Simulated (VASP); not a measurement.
```
CELL_PARAMETERS angstrom
      4.18200     0.00000     0.00000
      0.00000     4.18200     0.00000
      0.00000     0.00000     4.18200
ATOMIC_POSITIONS crystal
  Sc 0.00000 0.00000 0.00000
  Al 0.00000 0.50000 0.50000
  Al 0.50000 0.00000 0.50000
  Al 0.50000 0.50000 0.00000
```

The base run (VASP): PBE GGA, plane waves, VASP's PBE PAW potentials (set 64). Settings: 400 eV cut-off, 7×7×7 Γ-centred mesh, first-order Methfessel-Paxton smearing of 0.10 eV, potentials Sc_sv Al.

One setting is varied; ΔE counts from the most expensive setting. The base run took about 9 core-seconds. The timings are rough (shared machines, no repeats); factors under 2 mean little.

Pressures at a finite cut-off, here 400 eV, hold a Pulay part, which wasn't tested here.

| setting | cost over the base run | electronic steps | ΔE (meV/atom) | pressure (GPa) |
|---|---|---|---|---|
| KPOINTS 3×3×3 Γ-centred mesh | about 1/3 | 13 | 45.0 | -4.29 |
| KPOINTS 4×4×4 Γ-centred mesh | within a factor of 2 | 13 | 31.9 | -3.74 |
| KPOINTS 6×6×6 Γ-centred mesh | within a factor of 2 | 13 | 5.1 | -4.26 |
| base run | reference | 13 | 1.1 | -4.38 |
| KPOINTS 9×9×9 Γ-centred mesh | within a factor of 2 | 13 | 3.1 | -4.28 |
| KPOINTS 10×10×10 Γ-centred mesh | (withheld) | 13 | (withheld) | (withheld) |
| KPOINTS 13×13×13 Γ-centred mesh | about 3 times | 13 | 0.0 | -4.30 |

### Question
Some entries are withheld; supply them.

### Answer

- KPOINTS 10×10×10 Γ-centred mesh, cost over the base run: about 2 times
- KPOINTS 10×10×10 Γ-centred mesh, ΔE (meV/atom): 0.9
- KPOINTS 10×10×10 Γ-centred mesh, pressure (GPa): -4.31

Left out are runs that failed, have no time on record or changed the cell.

The compound is Al3Sc in the L1_2 structure. The cell was not relaxed at this level.
